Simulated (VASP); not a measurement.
# A VASP study of KHgClF2 (PBE): structure first, properties next, part 5 of 5

What structure does KHgClF2 take at this level, and what are its properties? The cell is invented: it takes the structure of COD entry 1527535, KHgF3 (space group 65 there), with some of its atoms replaced by other elements, volume scaled by an estimate. It may not be a known or stable phase.

VASP 6.6.1; PBE; plane waves and PAW (Hg, K_sv, Cl, F); invented cell.

So far, gap on the k-mesh (eV): step 2 (rough relaxation of the start cell) 0.242; step 3 (full relaxation (PBE)) 0.316; step 4 (second relaxation) 0.316; step 7 (total and projected DOS (PBE)) 0.317. The relaxed cell has a, b, c = 6.539, 6.547, 5.312 Å (conventional setting).

**8. Response to an electric field (PBE)**

The response to a static field gives the electronic dielectric tensor and the Born charges. It needs tightly converged orbitals, hence the small EDIFF.

INCAR reads:

```
SYSTEM = KHgClF2
PREC = Accurate
ENCUT = 520
EDIFF = 1E-08
NELM = 100
ISMEAR = 0
SIGMA = 0.01
LREAL = .FALSE.
ALGO = Normal
GGA = PE
NBANDS = 27
LORBIT = 11
LWAVE = .FALSE.
LCHARG = .FALSE.
KPAR = 2
LEPSILON = .TRUE.
```

POSCAR reads:

```
KHgClF2
1.0
    3.2693219246     -3.2736209496      0.0000000000
    3.2693219246      3.2736209496      0.0000000000
    0.0000000000      0.0000000000      5.3116904502
Hg K Cl F
1 1 1 2
Direct
    0.5000000000      0.5000000000      0.0000000000
    0.0000000000      0.0000000000      0.5000000000
    0.5000000000      0.5000000000      0.5000000000
    0.5000000000      0.0000000000      0.0000000000
    0.0000000000      0.5000000000      0.0000000000
```

KPOINTS reads:

```
Automatic mesh
0
Gamma
5 5 4
0 0 0
```

Potentials, in the order of the species: Hg, K_sv, Cl and F (PBE family, release 64).

Run with:

```console
mpirun -np 2 vasp_std
```

The log of the run:

```text
[... set-up lines as in an earlier step ...]
 entering main loop
       N       E                     dE             d eps       ncg     rms          rms(c)
DAV:   1     0.347239126281E+03    0.34724E+03   -0.21301E+04  1458   0.143E+03
DAV:   2     0.772921083292E+01   -0.33951E+03   -0.33114E+03  1737   0.375E+02
DAV:   3    -0.165592862054E+02   -0.24288E+02   -0.24188E+02  2011   0.994E+01
DAV:   4    -0.173809164191E+02   -0.82163E+00   -0.82036E+00  2297   0.123E+01
DAV:   5    -0.173938306733E+02   -0.12914E-01   -0.12912E-01  1959   0.134E+00    0.119E+01
DAV:   6    -0.149908357689E+02    0.24030E+01   -0.96722E+00  1950   0.293E+01    0.915E+00
DAV:   7    -0.149193113943E+02    0.71524E-01   -0.92358E-01  1604   0.693E+00    0.616E+00
DAV:   8    -0.148742385558E+02    0.45073E-01   -0.21469E-01  1786   0.352E+00    0.610E-01
DAV:   9    -0.148706984204E+02    0.35401E-02   -0.42946E-02  1785   0.155E+00    0.263E-01
DAV:  10    -0.148710497705E+02   -0.35135E-03   -0.45023E-03  1791   0.524E-01    0.153E-01
DAV:  11    -0.148712317428E+02   -0.18197E-03   -0.31914E-04  1852   0.132E-01    0.725E-02
DAV:  12    -0.148714254922E+02   -0.19375E-03   -0.22515E-04  1635   0.112E-01    0.309E-02
DAV:  13    -0.148714271532E+02   -0.16611E-05   -0.19669E-05  2068   0.365E-02    0.112E-02
DAV:  14    -0.148714271257E+02    0.27564E-07   -0.21973E-06  1816   0.906E-03    0.712E-03
DAV:  15    -0.148714270970E+02    0.28631E-07   -0.43639E-07  1876   0.520E-03    0.140E-03
DAV:  16    -0.148714270775E+02    0.19499E-07   -0.52420E-08  1710   0.163E-03    0.570E-04
DAV:  17    -0.148714270741E+02    0.34970E-08   -0.61165E-09  1436   0.593E-04
   1 F= -.14871427E+02 E0= -.14871427E+02  d E =-.813016E-73
 Linear response reoptimize wavefunctions to high precision
DAV:   1    -0.148714270772E+02   -0.31650E-08   -0.19281E-09  1227   0.326E-04
DAV:   2    -0.148714270772E+02   -0.10914E-10   -0.19684E-10   972   0.933E-05
 Linear response G [H, r] |phi>, progress :
  Direction:   1
       N       E                     dE             d eps       ncg     rms
RMM:   1    -0.164893342134E+03   -0.16489E+03    0.34779E+02  3044   0.109E+02
RMM:   2    -0.162224443795E+03    0.26689E+01   -0.14308E+01  2468   0.235E+01
RMM:   3    -0.162729385077E+03   -0.50494E+00   -0.12776E+00  2779   0.490E+00
RMM:   4    -0.162813131879E+03   -0.83747E-01   -0.22764E-01  3039   0.136E+00
RMM:   5    -0.162834864768E+03   -0.21733E-01   -0.11042E-01  3083   0.549E-01
RMM:   6    -0.162839116053E+03   -0.42513E-02   -0.77399E-02  3203   0.264E-01
RMM:   7    -0.162840721524E+03   -0.16055E-02   -0.67325E-02  3232   0.121E-01
RMM:   8    -0.162841083335E+03   -0.36181E-03   -0.50906E-02  3302   0.570E-02
RMM:   9    -0.162841049469E+03    0.33866E-04   -0.62629E-02  3242   0.290E-02
RMM:  10    -0.162840372061E+03    0.67741E-03   -0.74421E-02  3187   0.159E-02
RMM:  11    -0.162840748754E+03   -0.37669E-03   -0.11303E-01  3109   0.106E-02
RMM:  12    -0.162840499872E+03    0.24888E-03   -0.62256E-02  3094   0.801E-03
RMM:  13    -0.162840704851E+03   -0.20498E-03   -0.58951E-02  3057   0.673E-03
RMM:  14    -0.162840468096E+03    0.23675E-03   -0.59547E-02  3007   0.610E-03
RMM:  15    -0.162840409880E+03    0.58216E-04   -0.58734E-02  2948   0.577E-03
RMM:  16    -0.162840432849E+03   -0.22970E-04   -0.60882E-02  2886   0.559E-03
RMM:  17    -0.162840386836E+03    0.46014E-04   -0.59005E-02  2856   0.549E-03
RMM:  18    -0.162840419356E+03   -0.32521E-04   -0.59597E-02  2847   0.544E-03
 Linear response G [H, r] |phi>, progress :
  Direction:   2
       N       E                     dE             d eps       ncg     rms
RMM:   1    -0.164885034991E+03   -0.16489E+03    0.34783E+02  3038   0.109E+02
RMM:   2    -0.162322066068E+03    0.25630E+01   -0.15325E+01  2471   0.235E+01
RMM:   3    -0.162809687790E+03   -0.48762E+00   -0.21450E+00  2779   0.489E+00
RMM:   4    -0.162821266177E+03   -0.11578E-01   -0.38101E-01  3045   0.135E+00
RMM:   5    -0.162820892153E+03    0.37402E-03   -0.46474E-02  3081   0.546E-01
RMM:   6    -0.162820834047E+03    0.58106E-04    0.22233E-02  3202   0.261E-01
RMM:   7    -0.162821112331E+03   -0.27828E-03    0.56239E-02  3232   0.120E-01
RMM:   8    -0.162821193810E+03   -0.81479E-04    0.86950E-02  3291   0.561E-02
RMM:   9    -0.162821143376E+03    0.50434E-04    0.55960E-02  3217   0.283E-02
RMM:  10    -0.162820624661E+03    0.51871E-03    0.54680E-02  3176   0.160E-02
RMM:  11    -0.162821563142E+03   -0.93848E-03    0.29701E-02  3081   0.104E-02
RMM:  12    -0.162822715550E+03   -0.11524E-02    0.41354E-02  3076   0.793E-03
RMM:  13    -0.162823220589E+03   -0.50504E-03    0.50598E-02  3035   0.668E-03
RMM:  14    -0.162823405726E+03   -0.18514E-03    0.36131E-02  2980   0.603E-03
RMM:  15    -0.162823306445E+03    0.99281E-04    0.36596E-02  2893   0.568E-03
RMM:  16    -0.162823320233E+03   -0.13788E-04    0.36580E-02  2819   0.550E-03
RMM:  17    -0.162823307981E+03    0.12252E-04    0.36361E-02  2796   0.540E-03
RMM:  18    -0.162823307743E+03    0.23818E-06    0.36764E-02  2796   0.535E-03
 Linear response G [H, r] |phi>, progress :
  Direction:   3
       N       E                     dE             d eps       ncg     rms
RMM:   1    -0.176246410232E+03   -0.17625E+03    0.21377E+02  2806   0.105E+02
RMM:   2    -0.163090450498E+03    0.13156E+02   -0.13549E+01  2392   0.209E+01
RMM:   3    -0.163287582572E+03   -0.19713E+00   -0.10481E+00  2691   0.389E+00
RMM:   4    -0.163307676544E+03   -0.20094E-01   -0.23521E-01  2915   0.102E+00
RMM:   5    -0.163315511574E+03   -0.78350E-02   -0.48690E-02  2965   0.396E-01
RMM:   6    -0.163317315359E+03   -0.18038E-02   -0.20700E-02  3087   0.195E-01
RMM:   7    -0.163318085564E+03   -0.77021E-03   -0.27003E-03  3146   0.894E-02
RMM:   8    -0.163318231455E+03   -0.14589E-03   -0.12895E-02  3165   0.429E-02
RMM:   9    -0.163318261542E+03   -0.30088E-04   -0.75035E-04  3140   0.223E-02
RMM:  10    -0.163318267149E+03   -0.56063E-05    0.49858E-04  3038   0.137E-02
RMM:  11    -0.163318269332E+03   -0.21836E-05   -0.45905E-04  2997   0.942E-03
RMM:  12    -0.163318269751E+03   -0.41913E-06   -0.95597E-05  2978   0.724E-03
RMM:  13    -0.163318270818E+03   -0.10669E-05   -0.17748E-04  2975   0.606E-03
RMM:  14    -0.163318270744E+03    0.74513E-07   -0.34394E-05  2934   0.541E-03
RMM:  15    -0.163318270450E+03    0.29341E-06    0.15676E-04  2878   0.504E-03
RMM:  16    -0.163318270500E+03   -0.49318E-07    0.29809E-04  2850   0.483E-03
RMM:  17    -0.163318270322E+03    0.17747E-06   -0.97968E-05  2844   0.471E-03
RMM:  18    -0.163318270231E+03    0.90894E-07   -0.24917E-04  2818   0.464E-03
[...]
RMM:   3    -0.726805125188E+00   -0.34587E-02   -0.95881E-03  3002   0.242E-01
RMM:   4    -0.727290367571E+00   -0.48524E-03   -0.11113E-03  3112   0.771E-02
RMM:   5    -0.727366453049E+00   -0.76085E-04   -0.20353E-04  3080   0.309E-02
RMM:   6    -0.727379997830E+00   -0.13545E-04   -0.19322E-05  3012   0.137E-02
RMM:   7    -0.727382976648E+00   -0.29788E-05   -0.31975E-04  2869   0.639E-03
RMM:   8    -0.727383515511E+00   -0.53886E-06   -0.72638E-05  2784   0.296E-03
RMM:   9    -0.727383614647E+00   -0.99136E-07    0.26203E-06  2730   0.137E-03
RMM:  10    -0.727383631386E+00   -0.16739E-07   -0.43760E-06  2686   0.724E-04
RMM:  11    -0.727383636721E+00   -0.53350E-08    0.19384E-06  2600   0.469E-04
RMM:  12    -0.727383650551E+00   -0.13831E-07    0.17284E-06  2437   0.363E-04
RMM:  13    -0.727383658591E+00   -0.80393E-08    0.19196E-06  2216   0.322E-04
RMM:  14    -0.727383692144E+00   -0.33553E-07    0.11631E-06  2085   0.306E-04
RMM:  15    -0.727383693985E+00   -0.18413E-08    0.14929E-06  1959   0.299E-04
RMM:  16    -0.727383692017E+00    0.19682E-08    0.14088E-06  1906   0.295E-04
 change of polarisation eV/A/(eV/A) component  2 :     0.006     1.455     0.053
 dielectric tensor                  component  2 :     0.010     3.315     0.085
 Linear response to external field (no local field effect), progress :
  Direction:   3
       N       E                     dE             d eps       ncg     rms          rms(c)
RMM:   1    -0.875913227311E+00   -0.87591E+00   -0.42452E+00  2715   0.378E+00
RMM:   2    -0.964755137130E+00   -0.88842E-01   -0.82573E-02  2612   0.822E-01
RMM:   3    -0.969951198413E+00   -0.51961E-02   -0.13457E-02  2810   0.199E-01
RMM:   4    -0.970356014684E+00   -0.40482E-03   -0.92504E-04  2923   0.513E-02
RMM:   5    -0.970411367447E+00   -0.55353E-04   -0.13896E-04  2927   0.190E-02
RMM:   6    -0.970420425428E+00   -0.90580E-05   -0.83019E-05  2864   0.788E-03
RMM:   7    -0.970421837317E+00   -0.14119E-05   -0.11145E-04  2635   0.349E-03
RMM:   8    -0.970422072464E+00   -0.23515E-06    0.15008E-05  2542   0.165E-03
RMM:   9    -0.970422107439E+00   -0.34975E-07   -0.34230E-05  2507   0.825E-04
RMM:  10    -0.970422112239E+00   -0.48004E-08   -0.45730E-06  2405   0.506E-04
RMM:  11    -0.970422115500E+00   -0.32612E-08   -0.37943E-06  2273   0.380E-04
RMM:  12    -0.970422115696E+00   -0.19547E-09   -0.85639E-07  2129   0.326E-04
RMM:  13    -0.970422115695E+00    0.93781E-12   -0.76779E-07  1982   0.307E-04
RMM:  14    -0.970422115732E+00   -0.36854E-10   -0.45831E-07  1866   0.297E-04
RMM:  15    -0.970422116475E+00   -0.74292E-09   -0.27164E-07  1778   0.293E-04
RMM:  16    -0.970422116492E+00   -0.16908E-10   -0.15956E-07  1750   0.291E-04
 change of polarisation eV/A/(eV/A) component  3 :    -0.210     0.053     1.941
 dielectric tensor                  component  3 :    -0.333     0.085     4.089
 Linear response to external field, progress :
  Direction:   1
       N       E                     dE             d eps       ncg     rms          rms(c)
RMM:   1    -0.657232975248E+00   -0.65723E+00   -0.26285E+00  2918   0.369E+00
RMM:   2    -0.722891787862E+00   -0.65659E-01   -0.50830E-02  2713   0.841E-01    0.144E+00
RMM:   3    -0.684874661548E+00    0.38017E-01   -0.84450E-02  2404   0.119E+00    0.711E-01
RMM:   4    -0.698000478205E+00   -0.13126E-01   -0.47729E-02  2577   0.921E-01    0.230E-01
RMM:   5    -0.714152101142E+00   -0.16152E-01   -0.42212E-03  2747   0.337E-01    0.415E-02
RMM:   6    -0.714299489315E+00   -0.14739E-03   -0.11471E-03  2971   0.967E-02    0.313E-02
RMM:   7    -0.715143808212E+00   -0.84432E-03   -0.18372E-04  2915   0.405E-02    0.180E-02
RMM:   8    -0.715725879497E+00   -0.58207E-03   -0.22882E-04  2992   0.240E-02    0.274E-03
RMM:   9    -0.715736018671E+00   -0.10139E-04   -0.19933E-05  3152   0.893E-03    0.162E-03
RMM:  10    -0.715751723037E+00   -0.15704E-04   -0.20037E-05  3151   0.409E-03    0.664E-04
RMM:  11    -0.715751195248E+00    0.52779E-06   -0.17836E-05  3240   0.171E-03    0.416E-04
RMM:  12    -0.715745842660E+00    0.53526E-05   -0.15098E-05  3150   0.900E-04    0.606E-05
RMM:  13    -0.715746388555E+00   -0.54590E-06   -0.11122E-05  3001   0.506E-04    0.491E-05
RMM:  14    -0.715746492709E+00   -0.10415E-06   -0.11201E-05  2772   0.353E-04    0.251E-05
RMM:  15    -0.715746370630E+00    0.12208E-06   -0.11090E-05  2615   0.287E-04    0.814E-06
 change of polarisation eV/A/(eV/A) component  1 :     1.346     0.007    -0.211
 dielectric tensor                  component  1 :     3.142     0.012    -0.336
 Linear response to external field, progress :
  Direction:   2
       N       E                     dE             d eps       ncg     rms          rms(c)
RMM:   1    -0.657754204046E+00   -0.65775E+00   -0.26326E+00  2918   0.369E+00
RMM:   2    -0.723337478081E+00   -0.65583E-01   -0.50754E-02  2713   0.840E-01    0.144E+00
RMM:   3    -0.685329657450E+00    0.38008E-01   -0.84219E-02  2412   0.119E+00    0.711E-01
RMM:   4    -0.698415534116E+00   -0.13086E-01   -0.47127E-02  2573   0.918E-01    0.229E-01
RMM:   5    -0.714586226266E+00   -0.16171E-01   -0.41645E-03  2748   0.335E-01    0.408E-02
RMM:   6    -0.714766909014E+00   -0.18068E-03   -0.10657E-03  2975   0.960E-02    0.311E-02
RMM:   7    -0.715622237869E+00   -0.85533E-03   -0.14635E-05  2907   0.403E-02    0.177E-02
RMM:   8    -0.716191024109E+00   -0.56879E-03   -0.15369E-04  2988   0.237E-02    0.266E-03
RMM:   9    -0.716199769281E+00   -0.87452E-05    0.30168E-05  3155   0.887E-03    0.161E-03
RMM:  10    -0.716214292585E+00   -0.14523E-04    0.18473E-05  3158   0.404E-03    0.674E-04
RMM:  11    -0.716213393057E+00    0.89953E-06    0.50840E-06  3258   0.173E-03    0.396E-04
RMM:  12    -0.716208332866E+00    0.50602E-05    0.80568E-06  3152   0.893E-04    0.747E-05
RMM:  13    -0.716209316766E+00   -0.98390E-06    0.54587E-06  2943   0.504E-04    0.471E-05
RMM:  14    -0.716209605041E+00   -0.28828E-06    0.46812E-06  2748   0.344E-04    0.252E-05
RMM:  15    -0.716209467856E+00    0.13719E-06    0.37849E-06  2590   0.279E-04    0.716E-06
 change of polarisation eV/A/(eV/A) component  2 :     0.007     1.347     0.054
 dielectric tensor                  component  2 :     0.012     3.144     0.086
 Linear response to external field, progress :
  Direction:   3
       N       E                     dE             d eps       ncg     rms          rms(c)
RMM:   1    -0.875913227311E+00   -0.87591E+00   -0.42452E+00  2715   0.378E+00
RMM:   2    -0.964754753454E+00   -0.88842E-01   -0.82567E-02  2606   0.822E-01    0.147E+00
RMM:   3    -0.937338036392E+00    0.27417E-01   -0.74255E-02  2434   0.107E+00    0.766E-01
RMM:   4    -0.953154823393E+00   -0.15817E-01   -0.25194E-02  2515   0.734E-01    0.255E-01
RMM:   5    -0.969303557236E+00   -0.16149E-01   -0.27030E-03  2491   0.277E-01    0.410E-02
RMM:   6    -0.970976219621E+00   -0.16727E-02   -0.52718E-04  2677   0.753E-02    0.203E-02
RMM:   7    -0.972041251504E+00   -0.10650E-02   -0.30069E-04  2678   0.343E-02    0.978E-03
RMM:   8    -0.972250565106E+00   -0.20931E-03   -0.13766E-04  2921   0.142E-02    0.427E-03
RMM:   9    -0.972332384935E+00   -0.81820E-04   -0.30074E-05  2908   0.657E-03    0.105E-03
RMM:  10    -0.972335435353E+00   -0.30504E-05   -0.13710E-05  3133   0.258E-03    0.967E-04
RMM:  11    -0.972329059006E+00    0.63763E-05   -0.39878E-06  2948   0.165E-03    0.105E-03
RMM:  12    -0.972312558450E+00    0.16501E-04   -0.25538E-06  2951   0.109E-03    0.175E-04
RMM:  13    -0.972312856569E+00   -0.29812E-06   -0.38533E-07  2810   0.536E-04    0.105E-04
RMM:  14    -0.972312627145E+00    0.22942E-06   -0.24402E-06  2795   0.363E-04    0.268E-05
RMM:  15    -0.972312207901E+00    0.41924E-06   -0.37516E-07  2377   0.286E-04    0.182E-05
RMM:  16    -0.972312311657E+00   -0.10376E-06    0.25938E-07  2198   0.264E-04    0.136E-05
RMM:  17    -0.972312289787E+00    0.21870E-07   -0.64744E-08  1992   0.252E-04    0.457E-06
 change of polarisation eV/A/(eV/A) component  3 :    -0.209     0.053     1.853
 dielectric tensor                  component  3 :    -0.332     0.085     3.950
 Born effective charges drift removed
```

Wall time 6 min (2 MPI ranks of AMD EPYC 9R45, shared host); peak memory 0.82 GiB; 12 min of CPU time.

From OUTCAR (step 8):

```text
   k-points           NKPTS =     27   k-points in BZ     NKDIM =     27   number of bands    NBANDS=     27

   NELECT =      42.0000    total number of electrons

  Total        0.0016943     -0.0239944     -0.0016281      0.0000000      0.0000000      0.0000000
  in kB        0.0238749     -0.3381204     -0.0229426      0.0000000      0.0000000      0.0000000
  external PRESSURE =      -0.1123960 kB  Pullay stress =       0.0000000 kB

 POSITION                                       TOTAL-FORCE (eV/Angst)
 -----------------------------------------------------------------------------------
      3.26932      0.00000      0.00000        -0.000000     -0.000000      0.000000
      0.00000      0.00000      2.65585         0.000000     -0.000000      0.000000
      3.26932      0.00000      2.65585         0.000000      0.000000      0.000000
      1.63466     -1.63681      0.00000         0.000000     -0.000000      0.000000
      1.63466      1.63681      0.00000         0.000000     -0.000000      0.000000
 -----------------------------------------------------------------------------------
    total drift:                                0.000000      0.000000     -0.000000

 MACROSCOPIC STATIC DIELECTRIC TENSOR (including local field effects in DFT)
 ------------------------------------------------------
           3.142257     0.000000     0.000000
           0.000000     3.143708     0.000000
           0.000000     0.000000     3.949733
 ------------------------------------------------------

 PIEZOELECTRIC TENSOR (including local field effects)  for field in x, y, z        (C/m^2)
          XX          YY          ZZ          XY          YZ          ZX
  --------------------------------------------------------------------------------
  x     0.00000     0.00000     0.00000     0.00000     0.00000     0.00000
  y     0.00000     0.00000     0.00000     0.00000     0.00000     0.00000
  z     0.00000     0.00000     0.00000     0.00000     0.00000     0.00000

 BORN EFFECTIVE CHARGES (including local field effects) (in |e|, cummulative output)
 ---------------------------------------------------------------------------------
 ion    1
    1     2.66328     0.00000     0.00000
    2    -0.00000     2.66632     0.00000
    3     0.00000     0.00000     2.91585
 ion    2
    1     1.24329     0.00000     0.00000
    2    -0.00000     1.24240     0.00000
    3     0.00000     0.00000     1.08863
 ion    3
    1    -0.82042     0.00000     0.00000
    2    -0.00000    -0.81933     0.00000
    3     0.00000     0.00000    -2.02943
 ion    4
    1    -1.54307    -0.80490     0.00000
    2    -0.80338    -1.54470     0.00000
    3     0.00000     0.00000    -0.98752
 ion    5
    1    -1.54307     0.80490     0.00000
    2     0.80338    -1.54470     0.00000
    3     0.00000     0.00000    -0.98752

[... 6 parts as in an earlier step ...]

[... 4 further parts left out ...]
```

Energies printed during the response cycles are not total energies of the cell. The dielectric response converges more slowly with the mesh than energies do, so tensor and charges may still move on a finer one.

This step gave:

* bands: 27
* irreducible k-points: 27
* Fermi energy: -0.879 eV
* pressure: -0.01124 GPa
* valence top at k: 0.4, 0.4, 0.5
* gap on the k-mesh: 0.4188 eV

Electronic dielectric tensor with local fields:

```
3.14 0.00 0.00
0.00 3.14 0.00
0.00 0.00 3.95
```

Born effective charge (e), principal values of the symmetric part by kind of site:

```tsv
atom	atoms with these values	low	middle	high	mean
Hg1	1	2.66	2.67	2.92	2.75
K2	1	1.09	1.24	1.24	1.19
Cl3	1	-2.03	-0.82	-0.82	-1.22
F4	2	-2.35	-0.99	-0.74	-1.36
```

In full for F4:

```
-1.54 -0.80  0.00
-0.80 -1.54  0.00
 0.00  0.00 -0.99
```

The Born charges sum to zero; the printed set may have that rule imposed, so this is no test.

**9. Results**

| Item | Value |
| --- | --- |
| relaxed volume | 22.74 Å³/atom |
| relaxed conventional cell a, b, c | 4.627, 4.627, 5.312 Å |
| space group after relaxing, within 0.02 Å (lengths above averaged to it) | P4/mmm (No. 123) |
| band gap | 0.316 eV, indirect (least direct gap of that run 2.02 eV) |
| gap among the points of the DOS mesh alone, an upper bound | 0.317 eV |

What this shows: With PBE, KHgClF2 relaxes to 22.74 Å³/atom in space group P4/mmm and has an indirect gap of 0.316 eV. Band structure (PBE): The path shows an indirect gap of 0.32 eV (valence top at A, conduction bottom at Γ). The least direct gap is 2.02 eV. Response to an electric field (PBE): The principal values of the electronic dielectric tensor with local fields are 3.14, 3.14 and 3.95. Response to an electric field (PBE): Mean Born effective charge: Hg1 2.75, K2 1.19, Cl3 -1.22, F4 -1.36 e. Spin-orbit coupling is left out, and with elements this heavy it would split and shift bands near the edges, and it can change the kind of a small gap. No search among competing phases was made. All values are for a static lattice at zero temperature.

[Lines on the potential files, build, host, timing and source positions are cut from VASP's logs without a mark.]

[Logs are printed without paths, hosts, clocks, repeated set-up lines and the standing remarks that a program may print on its own settings, such as how far it seeks lower states.]

[Hosts, paths, dates, database ids (printed as entryN), source tags and the programs' standing remarks are cut or masked in the printed files.]

[A measured line is paired with the nearest computed mode of its activity, which favours agreement.]

[In band tables of VASP the shares of atoms and orbitals are scaled to a sum of 1 inside the atoms' spheres.]
